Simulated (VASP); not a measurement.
These are PBE GGA, VASP's PBE PAW potentials (set 64) (plane waves; VASP) values and carry that method's errors.

Input for VASP

KPOINTS:
```
Automatic
0
Gamma
 1 1 1
0 0 0
```

**POSCAR**
```
CdZn35O36
1
    4.9323206951    -8.5430314022     0.0000000000
    4.9323206951     8.5430314022     0.0000000000
    0.0000000000     0.0000000000    10.5847754187
Zn O Cd
35 36 1
Direct
  0.2222220000   0.1111110000   0.2500000000
  0.1111110000   0.2222220000   0.0000000000
  0.2222220000   0.1111110000   0.7500000000
  0.1111110000   0.2222220000   0.5000000000
  0.2222220000   0.4444440000   0.2500000000
  0.1111110000   0.5555560000   0.0000000000
  0.2222220000   0.4444440000   0.7500000000
  0.1111110000   0.5555560000   0.5000000000
  0.2222220000   0.7777780000   0.2500000000
  0.1111110000   0.8888890000   0.0000000000
  0.2222220000   0.7777780000   0.7500000000
  0.1111110000   0.8888890000   0.5000000000
  0.5555560000   0.1111110000   0.2500000000
  0.4444440000   0.2222220000   0.0000000000
  0.5555560000   0.1111110000   0.7500000000
  0.4444440000   0.2222220000   0.5000000000
  0.5555560000   0.4444440000   0.2500000000
  0.4444440000   0.5555560000   0.0000000000
  0.5555560000   0.4444440000   0.7500000000
  0.5555560000   0.7777780000   0.2500000000
  0.4444440000   0.8888890000   0.0000000000
  0.5555560000   0.7777780000   0.7500000000
  0.4444440000   0.8888890000   0.5000000000
  0.8888890000   0.1111110000   0.2500000000
  0.7777780000   0.2222220000   0.0000000000
  0.8888890000   0.1111110000   0.7500000000
  0.7777780000   0.2222220000   0.5000000000
  0.8888890000   0.4444440000   0.2500000000
  0.7777780000   0.5555560000   0.0000000000
  0.8888890000   0.4444440000   0.7500000000
  0.7777780000   0.5555560000   0.5000000000
  0.8888890000   0.7777780000   0.2500000000
  0.7777780000   0.8888890000   0.0000000000
  0.8888890000   0.7777780000   0.7500000000
  0.7777780000   0.8888890000   0.5000000000
  0.2222220000   0.1111110000   0.4410000000
  0.1111110000   0.2222220000   0.1910000000
  0.2222220000   0.1111110000   0.9410000000
  0.1111110000   0.2222220000   0.6910000000
  0.2230370000   0.4445880000   0.4365480000
  0.1111110000   0.5555560000   0.1910000000
  0.2222220000   0.4444440000   0.9410000000
  0.1111110000   0.5555560000   0.6910000000
  0.2222220000   0.7777780000   0.4410000000
  0.1111110000   0.8888890000   0.1910000000
  0.2222220000   0.7777780000   0.9410000000
  0.1111110000   0.8888890000   0.6910000000
  0.5555560000   0.1111110000   0.4410000000
  0.4444440000   0.2222220000   0.1910000000
  0.5555560000   0.1111110000   0.9410000000
  0.4444440000   0.2222220000   0.6910000000
  0.5520270000   0.4441260000   0.4382520000
  0.4444440000   0.5555560000   0.1910000000
  0.5555560000   0.4444440000   0.9410000000
  0.4470010000   0.5578400000   0.6929260000
  0.5553270000   0.7725700000   0.4416310000
  0.4444440000   0.8888890000   0.1910000000
  0.5555560000   0.7777780000   0.9410000000
  0.4444440000   0.8888890000   0.6910000000
  0.8888890000   0.1111110000   0.4410000000
  0.7777780000   0.2222220000   0.1910000000
  0.8888890000   0.1111110000   0.9410000000
  0.7777780000   0.2222220000   0.6910000000
  0.8888890000   0.4444440000   0.4410000000
  0.7777780000   0.5555560000   0.1910000000
  0.8888890000   0.4444440000   0.9410000000
  0.7777780000   0.5555560000   0.6910000000
  0.8888890000   0.7777780000   0.4410000000
  0.7777780000   0.8888890000   0.1910000000
  0.8888890000   0.7777780000   0.9410000000
  0.7777780000   0.8888890000   0.6910000000
  0.4398020000   0.5552580000   0.4992950000
```

**INCAR**
```
SYSTEM=CdZn35O36
PREC=Normal; ENCUT=400; LREAL=Auto
LASPH=.True.; ISYM=0; NELECT=646.0
EDIFF=1E-5; NELM=100; NELMIN=4
ALGO=Fast; LMAXMIX=4
ISMEAR=0; SIGMA=0.05
GGA=PE
IBRION=2; NSW=60; ISIF=2
EDIFFG=-0.03
LWAVE=.True.; LCHARG=.False.
```

POTCAR, in this order: Zn O Cd (PBE.64 set). Program: vasp_gam.

The run wrote:

**OSZICAR**
```
...
RMM:  10    -0.319117112843E+03    0.59405E-01   -0.42884E-01   797   0.124E+00    0.131E+00
RMM:  11    -0.319114407708E+03    0.27051E-02   -0.13209E-01   802   0.560E-01    0.539E-01
RMM:  12    -0.319117941382E+03   -0.35337E-02   -0.37554E-02   788   0.296E-01    0.367E-01
RMM:  13    -0.319120820800E+03   -0.28794E-02   -0.85496E-03   784   0.177E-01    0.140E-01
RMM:  14    -0.319121838782E+03   -0.10180E-02   -0.34198E-03   802   0.914E-02    0.517E-02
RMM:  15    -0.319121913946E+03   -0.75164E-04   -0.90516E-04   807   0.425E-02    0.513E-02
RMM:  16    -0.319121879498E+03    0.34448E-04   -0.14826E-04   717   0.210E-02    0.245E-02
RMM:  17    -0.319121891363E+03   -0.11865E-04   -0.10170E-04   683   0.166E-02    0.140E-02
RMM:  18    -0.319121892541E+03   -0.11779E-05   -0.14141E-05   476   0.757E-03
   1 F= -.31912189E+03 E0= -.31909306E+03  d E =-.319122E+03
       N       E                     dE             d eps       ncg     rms          rms(c)
DAV:   1    -0.317643571420E+03    0.14783E+01   -0.61796E+02   776   0.386E+01    0.968E+00
RMM:   2    -0.319926314791E+03   -0.22827E+01   -0.24348E+01   776   0.787E+00    0.713E+00
RMM:   3    -0.320199346153E+03   -0.27303E+00   -0.34091E+00   786   0.306E+00    0.339E+00
RMM:   4    -0.320194127507E+03    0.52186E-02   -0.33028E-01   794   0.128E+00    0.154E+00
RMM:   5    -0.320187969067E+03    0.61584E-02   -0.76246E-02   786   0.629E-01    0.714E-01
RMM:   6    -0.320186908944E+03    0.10601E-02   -0.18524E-02   794   0.263E-01    0.236E-01
RMM:   7    -0.320186999298E+03   -0.90354E-04   -0.41782E-03   806   0.129E-01    0.106E-01
RMM:   8    -0.320186996834E+03    0.24635E-05   -0.10069E-03   811   0.615E-02    0.487E-02
RMM:   9    -0.320186991764E+03    0.50698E-05   -0.22234E-04   755   0.271E-02    0.247E-02
RMM:  10    -0.320186998959E+03   -0.71947E-05   -0.60325E-05   590   0.133E-02
   2 F= -.32018700E+03 E0= -.32015735E+03  d E =-.106511E+01
       N       E                     dE             d eps       ncg     rms          rms(c)
DAV:   1    -0.320184403935E+03    0.25878E-02   -0.18482E+00   832   0.218E+00    0.395E-01
RMM:   2    -0.320188633941E+03   -0.42300E-02   -0.45999E-02   776   0.353E-01    0.255E-01
RMM:   3    -0.320188887150E+03   -0.25321E-03   -0.54790E-03   776   0.134E-01    0.897E-02
RMM:   4    -0.320188914235E+03   -0.27085E-04   -0.73865E-04   789   0.513E-02    0.612E-02
RMM:   5    -0.320188898253E+03    0.15983E-04   -0.13073E-04   704   0.239E-02    0.347E-02
RMM:   6    -0.320188897608E+03    0.64475E-06   -0.36730E-05   548   0.103E-02
   3 F= -.32018890E+03 E0= -.32015921E+03  d E =-.106701E+01
       N       E                     dE             d eps       ncg     rms          rms(c)
DAV:   1    -0.320225574441E+03   -0.36676E-01   -0.46072E+01   800   0.119E+01    0.138E+00
RMM:   2    -0.320282776765E+03   -0.57202E-01   -0.63967E-01   776   0.154E+00    0.859E-01
RMM:   3    -0.320287068919E+03   -0.42922E-02   -0.80604E-02   776   0.560E-01    0.407E-01
RMM:   4    -0.320287036359E+03    0.32560E-04   -0.10900E-02   796   0.232E-01    0.238E-01
RMM:   5    -0.320286952247E+03    0.84112E-04   -0.27407E-03   782   0.116E-01    0.115E-01
RMM:   6    -0.320286964236E+03   -0.11990E-04   -0.77978E-04   789   0.538E-02    0.473E-02
RMM:   7    -0.320286975874E+03   -0.11637E-04   -0.17527E-04   782   0.261E-02    0.257E-02
RMM:   8    -0.320286976664E+03   -0.79063E-06   -0.37727E-05   554   0.129E-02
   4 F= -.32028698E+03 E0= -.32025714E+03  d E =-.980791E-01
       N       E                     dE             d eps       ncg     rms          rms(c)
DAV:   1    -0.320284872691E+03    0.21032E-02   -0.10062E+01   832   0.556E+00    0.604E-01
RMM:   2    -0.320297065364E+03   -0.12193E-01   -0.13651E-01   776   0.712E-01    0.370E-01
RMM:   3    -0.320297965731E+03   -0.90037E-03   -0.17011E-02   776   0.257E-01    0.179E-01
RMM:   4    -0.320297940421E+03    0.25310E-04   -0.21998E-03   794   0.979E-02    0.107E-01
RMM:   5    -0.320297923172E+03    0.17249E-04   -0.58322E-04   780   0.516E-02    0.474E-02
RMM:   6    -0.320297928701E+03   -0.55293E-05   -0.16196E-04   765   0.246E-02    0.204E-02
RMM:   7    -0.320297930273E+03   -0.15719E-05   -0.32691E-05   525   0.113E-02
   5 F= -.32029793E+03 E0= -.32026802E+03  d E =-.109033E+00
       N       E                     dE             d eps       ncg     rms          rms(c)
DAV:   1    -0.320297604175E+03    0.32453E-03   -0.64920E+00   816   0.483E+00    0.490E-01
RMM:   2    -0.320311614204E+03   -0.14010E-01   -0.15059E-01   776   0.802E-01    0.366E-01
RMM:   3    -0.320312624583E+03   -0.10104E-02   -0.19220E-02   776   0.298E-01    0.184E-01
RMM:   4    -0.320312575154E+03    0.49429E-04   -0.20878E-03   787   0.104E-01    0.152E-01
RMM:   5    -0.320312457595E+03    0.11756E-03   -0.50111E-04   775   0.533E-02    0.821E-02
RMM:   6    -0.320312456258E+03    0.13368E-05   -0.24243E-04   768   0.289E-02    0.459E-02
RMM:   7    -0.320312454172E+03    0.20866E-05   -0.31030E-05   517   0.125E-02
   6 F= -.32031245E+03 E0= -.32028248E+03  d E =-.145239E-01
       N       E                     dE             d eps       ncg     rms          rms(c)
DAV:   1    -0.320304574544E+03    0.78817E-02   -0.50773E+00   832   0.427E+00    0.431E-01
RMM:   2    -0.320315599490E+03   -0.11025E-01   -0.11819E-01   776   0.709E-01    0.322E-01
RMM:   3    -0.320316320978E+03   -0.72149E-03   -0.14594E-02   776   0.262E-01    0.164E-01
RMM:   4    -0.320316272187E+03    0.48791E-04   -0.16424E-03   789   0.920E-02    0.130E-01
RMM:   5    -0.320316185767E+03    0.86421E-04   -0.38749E-04   775   0.466E-02    0.708E-02
RMM:   6    -0.320316185388E+03    0.37860E-06   -0.17481E-04   743   0.246E-02    0.391E-02
RMM:   7    -0.320316184303E+03    0.10849E-05   -0.22760E-05   496   0.108E-02
   7 F= -.32031618E+03 E0= -.32028616E+03  d E =-.182540E-01
       N       E                     dE             d eps       ncg     rms          rms(c)
DAV:   1    -0.320317257146E+03   -0.10718E-02   -0.24357E+00   840   0.295E+00    0.220E-01
RMM:   2    -0.320320143085E+03   -0.28859E-02   -0.31257E-02   776   0.372E-01    0.148E-01
RMM:   3    -0.320320308487E+03   -0.16540E-03   -0.37001E-03   776   0.133E-01    0.813E-02
RMM:   4    -0.320320284798E+03    0.23689E-04   -0.42285E-04   778   0.477E-02    0.506E-02
RMM:   5    -0.320320273924E+03    0.10874E-04   -0.12293E-04   765   0.254E-02    0.198E-02
RMM:   6    -0.320320277084E+03   -0.31598E-05   -0.35951E-05   533   0.123E-02
   8 F= -.32032028E+03 E0= -.32029032E+03  d E =-.409278E-02
       N       E                     dE             d eps       ncg     rms          rms(c)
DAV:   1    -0.320319363792E+03    0.91013E-03   -0.15421E+00   840   0.235E+00    0.178E-01
RMM:   2    -0.320321192452E+03   -0.18287E-02   -0.19774E-02   776   0.295E-01    0.119E-01
RMM:   3    -0.320321302861E+03   -0.11041E-03   -0.23483E-03   776   0.106E-01    0.638E-02
RMM:   4    -0.320321291493E+03    0.11368E-04   -0.26765E-04   780   0.373E-02    0.418E-02
RMM:   5    -0.320321284669E+03    0.68241E-05   -0.72660E-05   701   0.195E-02
   9 F= -.32032128E+03 E0= -.32029138E+03  d E =-.510037E-02
       N       E                     dE             d eps       ncg     rms          rms(c)
DAV:   1    -0.320320854386E+03    0.43711E-03   -0.12993E+00   816   0.217E+00    0.178E-01
RMM:   2    -0.320322950812E+03   -0.20964E-02   -0.22622E-02   776   0.307E-01    0.109E-01
RMM:   3    -0.320323089938E+03   -0.13913E-03   -0.28182E-03   776   0.114E-01    0.567E-02
RMM:   4    -0.320323084923E+03    0.50149E-05   -0.29314E-04   775   0.393E-02    0.428E-02
RMM:   5    -0.320323074288E+03    0.10634E-04   -0.74854E-05   705   0.205E-02    0.197E-02
RMM:   6    -0.320323075728E+03   -0.14395E-05   -0.26487E-05   507   0.975E-03
  10 F= -.32032308E+03 E0= -.32029318E+03  d E =-.179106E-02
```

**OUTCAR**
```
------------------------ aborting loop because EDIFF is reached ----------------------------------------
  FORCE on cell =-STRESS in cart. coord.  units (eV):
  Direction    XX          YY          ZZ          XY          YZ          ZX
  --------------------------------------------------------------------------------------
  Total      -33.0447499    -32.5333382    -35.0547845     -0.0133393     -0.0055307      0.0149734
  in kB      -59.3523746    -58.4338172    -62.9626402     -0.0239589     -0.0099338      0.0268940
  external PRESSURE =     -60.2496107 kB  Pullay stress =       0.0000000 kB
  volume of cell :      892.02
      direct lattice vectors                 reciprocal lattice vectors
     4.932320695 -8.543031402  0.000000000     0.101372159 -0.058527234  0.000000000
     4.932320695  8.543031402  0.000000000     0.101372159  0.058527234  0.000000000
     0.000000000  0.000000000 10.584775419     0.000000000  0.000000000  0.094475316
  FREE ENERGIE OF THE ION-ELECTRON SYSTEM (eV)
  ---------------------------------------------------
  free  energy   TOTEN  =      -320.3230757279 eV

  energy  without entropy=     -320.2632863746  energy(sigma->0) =     -320.29318105

 reached required accuracy - stopping structural energy minimisation
```
(Selected blocks of OUTCAR.)

File CONTCAR:
```
CdZn35O36
   1.00000000000000
     4.9323206950999996   -8.5430314022000005    0.0000000000000000
     4.9323206950999996    8.5430314022000005    0.0000000000000000
     0.0000000000000000    0.0000000000000000   10.5847754186999996
  Zn              O               Cd
    35    36     1
Direct
     0.2220728194347508    0.1107794819333449    0.2505899607774801
     0.1101931529609250    0.2203976148201515    0.0001805158018673
     0.2221185786224664    0.1107995275358576    0.7506696201066347
     0.1076793253762637    0.2184798829302623    0.5007062547185814
     0.2188141425201463    0.4427467788469467    0.2453927691501394
     0.1101636685193017    0.5564544915945748    0.0001817683265459
     0.2185447263649165    0.4426799022435543    0.7545099449403427
     0.1074971329201210    0.5558241890690118    0.5007210607599116
     0.2221376592965610    0.7779289955477207    0.2506245587569857
     0.1111103863212734    0.8888657515444747    0.0010344071079902
     0.2221627427934621    0.7779627204862565    0.7506774864589411
     0.1111751170612305    0.8887493289416483    0.5009312925485291
     0.5557973582757371    0.1112165478590048    0.2505527698058966
     0.4436723625093642    0.2205628066602040    0.0003889478877990
     0.5560792843737211    0.1113929882822606    0.7507065059845557
     0.4440076495754320    0.2186882455184250    0.5008231935142945
     0.5570300120947582    0.4428417749585778    0.2461086897744846
     0.4445992657862604    0.5557131785190513    0.9993960406573991
     0.5575568914869344    0.4425859757655021    0.7543421959583253
     0.5571757580930163    0.7808413094272827    0.2464136380290727
     0.4436930154226209    0.8897356520841680    0.0005951779473009
     0.5576480297842166    0.7817456045408470    0.7543291248309826
     0.4442386937111850    0.8918487935254424    0.5008492711279644
     0.8887681040179884    0.1111974178441122    0.2505835728605846
     0.7777704762653183    0.2222332011569476    0.0007889387480188
     0.8888071019893437    0.1115129977017579    0.7506728628036464
     0.7777273421779005    0.2221691998170203    0.5002095574276724
     0.8887333268071229    0.4442294680441589    0.2505168493331622
     0.7794330891702170    0.5563293479131737    0.0004726147323113
     0.8887154738167017    0.4439963261005701    0.7506376857638661
     0.7804795071487497    0.5558065998430444    0.5007882284410959
     0.8891890984774606    0.7779175067391232    0.2506215298264111
     0.7794701556022783    0.8897801208940254    0.0005186762910727
     0.8892652227754692    0.7779105613155396    0.7507415877068456
     0.7810066203866636    0.8915107324401207    0.5009956423706825
     0.2220714182234774    0.1108859161834379    0.4404844680416092
     0.1100521056708747    0.2198490366022040    0.1890534841591487
     0.2220153868413452    0.1105506706377060    0.9398945505780493
     0.1112503010189444    0.2222866622909896    0.6904425098520618
     0.2014345470707057    0.4341171230955471    0.4332466677623816
     0.1100497703408192    0.5568572868259476    0.1890618310403060
     0.2205889433778413    0.4436144171121621    0.9437908930314459
     0.1111256389511802    0.5556559696213712    0.6904333191062522
     0.2223275140049842    0.7777215148081994    0.4404781711502785
     0.1111197955247857    0.8888503573079027    0.1904682449795389
     0.2221013936066503    0.7781225880148670    0.9399289689510030
     0.1111637145318817    0.8888874694604962    0.6902488765851515
     0.5562932627109799    0.1114617242525100    0.4394819850247020
     0.4432111434771301    0.2200729670259841    0.1892774377466104
     0.5560191132738800    0.1112992002701710    0.9398562235771150
     0.4444274121066620    0.2221578620927291    0.6905016879373527
     0.5647167109433846    0.4345965093415562    0.4338706491720263
     0.4443685226475105    0.5555672995589451    0.1918306965490297
     0.5564125120568247    0.4436209890378795    0.9436603417764514
     0.4445459209035378    0.5556978986919615    0.7089736242993000
     0.5651277713040729    0.7968441934480116    0.4341046935549628
     0.4433446639583528    0.8897405393322363    0.1894528769726901
     0.5564934752551759    0.7795608767203672    0.9436485364316755
     0.4444649618117996    0.8890274141963825    0.6905284802077351
     0.8881051561498832    0.1110625677630156    0.4395243481136045
     0.7777868406316127    0.2222562205760550    0.1900901913075911
     0.8886221785943041    0.1113276563498219    0.9397913684790757
     0.7778206534084048    0.2222856208383219    0.6899623319588587
     0.8878597876887012    0.4435710012125749    0.4394529172124626
     0.7797788768990411    0.5567580414909800    0.1893325026366894
     0.8885900367381294    0.4439500200056427    0.9397198758908532
     0.7779262442846523    0.5556311716641505    0.6904613548203590
     0.8890207421065069    0.7777100083063011    0.4405003251971594
     0.7798779540237429    0.8897841257220994    0.1893655292006787
     0.8893918878932680    0.7779958614755947    0.9400135069277756
     0.7781359255111123    0.8890997822153297    0.6906369333356615
     0.4427964245179582    0.5546904140063881    0.5008086551550369
```

### OUTCAR
```
 val. band max:        0.8780417492   @ k =   0.0000   0.0000   0.0000

 cond. band min:       1.6347840722   @ k =   0.0000   0.0000   0.0000


 Fermi energy:         0.8784673669

 k-point     1 :       0.0000    0.0000    0.0000
  band No.  band energies     occupation
      1     -16.9105      2.00000
      2     -16.5984      2.00000
      3     -16.5822      2.00000
      4     -16.4884      2.00000
      5     -16.4881      2.00000
      6     -16.4822      2.00000
      7     -16.4785      2.00000
      8     -16.4782      2.00000
      9     -16.4297      2.00000
     10     -16.3008      2.00000
     11     -16.3003      2.00000
     12     -16.2992      2.00000
     13     -16.2878      2.00000
     14     -16.2876      2.00000
     15     -16.2846      2.00000
     16     -16.2841      2.00000
     17     -16.2825      2.00000
     18     -16.2820      2.00000
     19     -16.2788      2.00000
     20     -16.2631      2.00000
     21     -16.2505      2.00000
     22     -16.2084      2.00000
     23     -16.1393      2.00000
     24     -16.1385      2.00000
     25     -16.1379      2.00000
     26     -16.1280      2.00000
     27     -16.1276      2.00000
     28     -16.1272      2.00000
     29     -16.1175      2.00000
     30     -16.1068      2.00000
     31     -16.1064      2.00000
     32     -16.1044      2.00000
     33     -16.0998      2.00000
     34     -16.0874      2.00000
     35     -16.0863      2.00000
     36     -16.0648      2.00000
     37      -5.9181      2.00000
     38      -5.9173      2.00000
     39      -5.9022      2.00000
     40      -5.8350      2.00000
     41      -5.8332      2.00000
     42      -4.9879      2.00000
     43      -4.9867      2.00000
     44      -4.9864      2.00000
     45      -4.9830      2.00000
     46      -4.9826      2.00000
     47      -4.9825      2.00000
     48      -4.9671      2.00000
     49      -4.9600      2.00000
     50      -4.9596      2.00000
     51      -4.9327      2.00000
...
```

At this cut-off the stress carries a Pulay error, which pulls relaxed volumes low. The cell is charged, with a uniform compensating background, so its total energy and pressure also depend on the arbitrary zero of the average potential: the large negative pressure printed above is no physical stress of the crystal. The cell's shape and volume were held fixed. The supercell is sampled at Γ alone, which is coarse: total energies, pressure and levels can be off, energies of defects by several tenths of an eV.

The cell is a supercell with a defect, built from ZnO (wurtzite): Cd_Zn, charge +2. Cd has the same valence as Zn, so this charge takes two electrons from the top of the valence band: the three highest levels below the gap hold 1.96, 1.03 and 1.01 electrons, and the "val. band max" printed above is a half-filled level. The run is not spin-polarised, so no state with unpaired spins was tried.
